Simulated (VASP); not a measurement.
Method: r2SCAN meta-GGA, VASP's PBE PAW potentials (set 64) (plane waves; VASP).

The input files of a VASP run:

File KPOINTS:
```
K-points
0
G
12 12 7
0 0 0
```

**POSCAR**
```
Tl
1.0
  1.7704064367  -3.0664340087   0.0000000000
  1.7704064367   3.0664340087   0.0000000000
  0.0000000000   0.0000000000   5.5579888829
Tl
2
Cart
  1.7704064367   1.0221467139   1.3894972207
  1.7704064367  -1.0221467139   4.1684916622
```

### INCAR
```
SYSTEM = Tl
PREC = Accurate
ENCUT = 520
EDIFF = 1E-7
NELM = 100
ALGO = Normal
LREAL = .FALSE.
LASPH = .TRUE.
ISMEAR = 1
SIGMA = 0.1
METAGGA = R2SCAN
LMIXTAU = .TRUE.
LMAXMIX = 4
LWAVE = .FALSE.
LCHARG = .FALSE.
ISIF = 4
IBRION = 2
NSW = 30
EDIFFG = -0.01
```

POTCAR, in this order: Tl_d (PBE.64 set). Program: vasp_std.

The run wrote:

OUTCAR:
```
 ion  position               nearest neighbor table
   1  0.333  0.667  0.250-   2 3.45   2 3.45   2 3.45   2 3.45   2 3.45   2 3.45
   2  0.667  0.333  0.750-   1 3.45   1 3.45   1 3.45   1 3.45   1 3.45   1 3.45
  LATTYP: Found a hexagonal cell.
 ALAT       =     3.5408129689
 C/A-ratio  =     1.5696928733
 Subroutine PRICEL returns:
 Original cell was already a primitive cell.
 Subroutine GETGRP returns: Found 24 space group operations
The static configuration has the point symmetry D_3d.
 The point group associated with its full space group is D_6h.
The dynamic configuration has the point symmetry D_3d.
 Subroutine INISYM returns: Found 24 space group operations
 Subroutine IBZKPT returns following result:
 Found     76 irreducible k-points:

 Following reciprocal coordinates:
            Coordinates               Weight
  0.000000  0.000000  0.000000      1.000000
  0.083333  0.000000  0.000000      6.000000
  0.166667  0.000000  0.000000      6.000000
  0.250000  0.000000  0.000000      6.000000
  0.333333  0.000000  0.000000      6.000000
  0.416667  0.000000  0.000000      6.000000
  0.500000  0.000000  0.000000      3.000000
  0.083333  0.083333  0.000000      6.000000
  0.166667  0.083333  0.000000     12.000000
  0.250000  0.083333  0.000000     12.000000
  0.333333  0.083333  0.000000     12.000000
  0.416667  0.083333  0.000000     12.000000
  0.166667  0.166667  0.000000      6.000000
  0.250000  0.166667  0.000000     12.000000
  0.333333  0.166667  0.000000     12.000000
  0.416667  0.166667  0.000000      6.000000
  0.250000  0.250000  0.000000      6.000000
  0.333333  0.250000  0.000000     12.000000
  0.333333  0.333333  0.000000      2.000000
  0.000000  0.000000  0.142857      2.000000
  0.083333  0.000000  0.142857     12.000000
  0.166667  0.000000  0.142857     12.000000
  0.250000  0.000000  0.142857     12.000000
  0.333333  0.000000  0.142857     12.000000
  0.416667  0.000000  0.142857     12.000000
  0.500000  0.000000  0.142857      6.000000
  0.083333  0.083333  0.142857     12.000000
  0.166667  0.083333  0.142857     24.000000
  0.250000  0.083333  0.142857     24.000000
  0.333333  0.083333  0.142857     24.000000
  0.416667  0.083333  0.142857     24.000000
  0.166667  0.166667  0.142857     12.000000
  0.250000  0.166667  0.142857     24.000000
  0.333333  0.166667  0.142857     24.000000
  0.416667  0.166667  0.142857     12.000000
  0.250000  0.250000  0.142857     12.000000
  0.333333  0.250000  0.142857     24.000000
  0.333333  0.333333  0.142857      4.000000
  0.000000  0.000000  0.285714      2.000000
  0.083333  0.000000  0.285714     12.000000
   k-points           NKPTS =     76   k-points in BZ     NKDIM =     76   number of bands    NBANDS=     17
   number of dos      NEDOS =    301   number of ions     NIONS =      2
   total plane-waves  NPLWV =  32928
   dimension x,y,z NGX =    28 NGY =   28 NGZ =   42
   dimension x,y,z NGXF=    56 NGYF=   56 NGZF=   84
   ions per type =               2
   PREC   = accura    normal or accurate (medium, high low for compatibility)
   ISTART =      0    job   : 0-new  1-cont  2-samecut
   ICHARG =      2    charge: 1-file 2-atom 10-const
   ISPIN  =      1    spin polarized calculation?
   LNONCOLLINEAR =      F non collinear calculations
   LSORBIT =      F    spin-orbit coupling
   INIWAV =      1    electr: 0-lowe 1-rand  2-diag
   ENCUT  =  520.0 eV  38.22 Ry    6.18 a.u.   6.58  6.58 10.33*2*pi/ulx,y,z
   NELM   =    100;   NELMIN=  2; NELMDL= -5     # of ELM steps
   EDIFF  = 0.1E-06   stopping-criterion for ELM
   LREAL  =      F    real-space projection
...
```

File OSZICAR:
```
       N       E                     dE             d eps       ncg     rms          rms(c)
DAV:   1     0.202555332853E+02    0.20256E+02   -0.14684E+04  2592   0.147E+03
DAV:   2    -0.111563314662E+03   -0.13182E+03   -0.13010E+03  2727   0.297E+02
DAV:   3    -0.113906173321E+03   -0.23429E+01   -0.23228E+01  3012   0.353E+01
DAV:   4    -0.113924637585E+03   -0.18464E-01   -0.18461E-01  2957   0.300E+00
DAV:   5    -0.113924887743E+03   -0.25016E-03   -0.25016E-03  2938   0.355E-01    0.252E+00
DAV:   6    -0.108361052509E+03    0.55638E+01   -0.23398E+00  2621   0.164E+01    0.336E+00
DAV:   7    -0.106733639180E+03    0.16274E+01   -0.20551E-01  2628   0.581E+00    0.285E+00
DAV:   8    -0.108697797041E+03   -0.19642E+01   -0.56008E-01  2605   0.746E+00    0.168E+00
DAV:   9    -0.106339640793E+03    0.23582E+01   -0.24709E-01  2606   0.481E+00    0.702E-01
DAV:  10    -0.106345278176E+03   -0.56374E-02   -0.20608E-03  2844   0.367E-01    0.658E-01
DAV:  11    -0.106299466924E+03    0.45811E-01   -0.30700E-02  2666   0.125E+00    0.496E-01
DAV:  12    -0.106326672972E+03   -0.27206E-01   -0.57470E-03  2638   0.531E-01    0.389E-01
DAV:  13    -0.106347039753E+03   -0.20367E-01   -0.95543E-03  2678   0.744E-01    0.121E-01
DAV:  14    -0.106347811495E+03   -0.77174E-03   -0.83232E-04  2636   0.195E-01    0.721E-02
DAV:  15    -0.106352308622E+03   -0.44971E-02   -0.35782E-03  2661   0.466E-01    0.855E-02
DAV:  16    -0.106352296824E+03    0.11797E-04   -0.26493E-05  2796   0.349E-02    0.788E-02
DAV:  17    -0.106352258295E+03    0.38529E-04   -0.52101E-06  2739   0.176E-02    0.825E-02
DAV:  18    -0.106352364802E+03   -0.10651E-03   -0.10562E-04  2649   0.926E-02    0.637E-02
DAV:  19    -0.106352389288E+03   -0.24485E-04   -0.46462E-05  2641   0.624E-02    0.395E-02
DAV:  20    -0.106352394828E+03   -0.55401E-05   -0.32263E-06  2699   0.178E-02    0.292E-02
DAV:  21    -0.106352396991E+03   -0.21633E-05   -0.91909E-06  2619   0.299E-02    0.110E-02
DAV:  22    -0.106352395373E+03    0.16185E-05   -0.68778E-06  2654   0.208E-02    0.978E-04
DAV:  23    -0.106352395797E+03   -0.42399E-06   -0.17132E-07  2077   0.326E-03    0.109E-03
DAV:  24    -0.106352396477E+03   -0.68015E-06   -0.69508E-07  2076   0.677E-03    0.620E-04
DAV:  25    -0.106352397001E+03   -0.52433E-06   -0.40832E-07  2078   0.483E-03    0.198E-04
DAV:  26    -0.106352397046E+03   -0.44616E-07   -0.35216E-08  1340   0.161E-03
   1 F= -.10635240E+03 E0= -.10635249E+03  d E =-.106352E+03
       N       E                     dE             d eps       ncg     rms          rms(c)
DAV:   1    -0.106370197749E+03   -0.17801E-01   -0.75234E-01  2628   0.689E+00    0.557E-01
DAV:   2    -0.106357800070E+03    0.12398E-01   -0.97007E-03  2645   0.892E-01    0.341E-01
DAV:   3    -0.106353888585E+03    0.39115E-02   -0.96250E-03  2621   0.106E+00    0.262E-02
DAV:   4    -0.106355486193E+03   -0.15976E-02   -0.17899E-03  2660   0.411E-01    0.193E-02
DAV:   5    -0.106355565194E+03   -0.79000E-04   -0.19164E-04  2626   0.114E-01    0.152E-02
DAV:   6    -0.106355566299E+03   -0.11055E-05   -0.83683E-05  2625   0.664E-02    0.661E-03
DAV:   7    -0.106355583530E+03   -0.17230E-04   -0.15294E-05  2657   0.288E-02    0.203E-03
DAV:   8    -0.106355579017E+03    0.45128E-05   -0.66572E-07  2679   0.853E-03    0.101E-03
DAV:   9    -0.106355582146E+03   -0.31291E-05   -0.15597E-07  2022   0.538E-03    0.596E-04
DAV:  10    -0.106355581415E+03    0.73101E-06   -0.60352E-08  1317   0.207E-03    0.228E-04
DAV:  11    -0.106355583534E+03   -0.21194E-05   -0.51535E-08  1605   0.339E-03    0.627E-05
DAV:  12    -0.106355583285E+03    0.24962E-06   -0.20323E-09  1313   0.419E-04    0.433E-05
DAV:  13    -0.106355583278E+03    0.68535E-08   -0.77882E-10  1309   0.314E-04
   2 F= -.10635558E+03 E0= -.10635571E+03  d E =-.318623E-02
       N       E                     dE             d eps       ncg     rms          rms(c)
DAV:   1    -0.106392159527E+03   -0.36576E-01   -0.17781E+00  2638   0.106E+01    0.854E-01
DAV:   2    -0.106363291918E+03    0.28868E-01   -0.22549E-02  2679   0.135E+00    0.526E-01
DAV:   3    -0.106353738770E+03    0.95531E-02   -0.23679E-02  2629   0.167E+00    0.443E-02
DAV:   4    -0.106357973863E+03   -0.42351E-02   -0.41132E-03  2644   0.625E-01    0.312E-02
DAV:   5    -0.106358061634E+03   -0.87771E-04   -0.36602E-04  2623   0.157E-01    0.255E-02
DAV:   6    -0.106358081458E+03   -0.19824E-04   -0.22922E-04  2603   0.113E-01    0.998E-03
DAV:   7    -0.106358123088E+03   -0.41630E-04   -0.40845E-05  2613   0.461E-02    0.327E-03
DAV:   8    -0.106358115065E+03    0.80229E-05   -0.17646E-06  2707   0.136E-02    0.151E-03
DAV:   9    -0.106358120630E+03   -0.55649E-05   -0.34671E-07  2103   0.804E-03    0.101E-03
DAV:  10    -0.106358119751E+03    0.87882E-06   -0.17986E-07  2004   0.342E-03    0.367E-04
DAV:  11    -0.106358123906E+03   -0.41553E-05   -0.17713E-07  1986   0.619E-03    0.892E-05
DAV:  12    -0.106358123193E+03    0.71304E-06   -0.80398E-09  1307   0.951E-04    0.779E-05
DAV:  13    -0.106358123409E+03   -0.21601E-06   -0.31726E-09  1307   0.664E-04    0.301E-05
DAV:  14    -0.106358123201E+03    0.20818E-06   -0.10131E-09  1304   0.340E-04    0.108E-05
DAV:  15    -0.106358123248E+03   -0.47123E-07   -0.52119E-11  1304   0.579E-05
   3 F= -.10635812E+03 E0= -.10635828E+03  d E =-.572620E-02
       N       E                     dE             d eps       ncg     rms          rms(c)
DAV:   1    -0.106361123558E+03   -0.30004E-02   -0.15035E-01  2652   0.308E+00    0.248E-01
DAV:   2    -0.106358678309E+03    0.24452E-02   -0.18908E-03  2641   0.400E-01    0.153E-01
DAV:   3    -0.106357875973E+03    0.80234E-03   -0.20582E-03  2625   0.495E-01    0.135E-02
DAV:   4    -0.106358230890E+03   -0.35492E-03   -0.34401E-04  2638   0.182E-01    0.923E-03
DAV:   5    -0.106358241338E+03   -0.10448E-04   -0.28042E-05  2616   0.433E-02    0.763E-03
DAV:   6    -0.106358238853E+03    0.24848E-05   -0.19714E-05  2593   0.335E-02    0.295E-03
DAV:   7    -0.106358245132E+03   -0.62796E-05   -0.34142E-06  2607   0.135E-02    0.964E-04
DAV:   8    -0.106358243153E+03    0.19799E-05   -0.12962E-07  2121   0.365E-03    0.468E-04
DAV:   9    -0.106358244934E+03   -0.17817E-05   -0.60470E-08  1432   0.303E-03    0.194E-04
DAV:  10    -0.106358244281E+03    0.65318E-06   -0.95277E-09  1296   0.987E-04    0.856E-05
DAV:  11    -0.106358245239E+03   -0.95837E-06   -0.97720E-09  1298   0.145E-03    0.267E-05
DAV:  12    -0.106358245066E+03    0.17366E-06   -0.58880E-10  1296   0.223E-04    0.240E-05
DAV:  13    -0.106358245096E+03   -0.29876E-07   -0.35006E-10  1295   0.201E-04
   4 F= -.10635825E+03 E0= -.10635843E+03  d E =-.584805E-02
```

File OUTCAR:
```
------------------------ aborting loop because EDIFF is reached ----------------------------------------
  FORCE on cell =-STRESS in cart. coord.  units (eV):
  Direction    XX          YY          ZZ          XY          YZ          ZX
  --------------------------------------------------------------------------------------
  Total       -0.0028523     -0.0028523      0.0050587      0.0000000      0.0000000     -0.0000000
  in kB       -0.0757269     -0.0757269      0.1343059      0.0000000      0.0000000     -0.0000000
  external PRESSURE =      -0.0057160 kB  Pullay stress =       0.0000000 kB
  volume of cell :       60.35
      direct lattice vectors                 reciprocal lattice vectors
     1.790769706 -3.101704229  0.000000000     0.279209548 -0.161201702 -0.000000000
     1.790769706  3.101704229  0.000000000     0.279209548  0.161201702  0.000000000
     0.000000000 -0.000000000  5.432305120    -0.000000000  0.000000000  0.184083916
 POSITION                                       TOTAL-FORCE (eV/Angst)
 -----------------------------------------------------------------------------------
      1.79077      1.03390      1.35808         0.000000     -0.000000      0.000000
      1.79077     -1.03390      4.07423        -0.000000      0.000000      0.000000
 -----------------------------------------------------------------------------------
    total drift:                               -0.000000      0.000472      0.000009
  FREE ENERGIE OF THE ION-ELECTRON SYSTEM (eV)
  ---------------------------------------------------
  free  energy   TOTEN  =      -106.3582450957 eV

  energy  without entropy=     -106.3588106174  energy(sigma->0) =     -106.35843360

 reached required accuracy - stopping structural energy minimisation
```
(Selected blocks of OUTCAR.)

### CONTCAR
```
Tl
   1.00000000000000
     1.7907697062919274   -3.1017042293820976    0.0000000000000000
     1.7907697062919274    3.1017042293820976    0.0000000000000000
     0.0000000000000000   -0.0000000000000000    5.4323051203985369
  Tl
     2
Direct
     0.3333330000000032    0.6666669999999968    0.2500000000000000
     0.6666669999999968    0.3333330000000032    0.7500000000000000
```

The compound is Tl in the hcp structure. This run relaxes it. Symmetry was kept, so distortions that lower it aren't found.
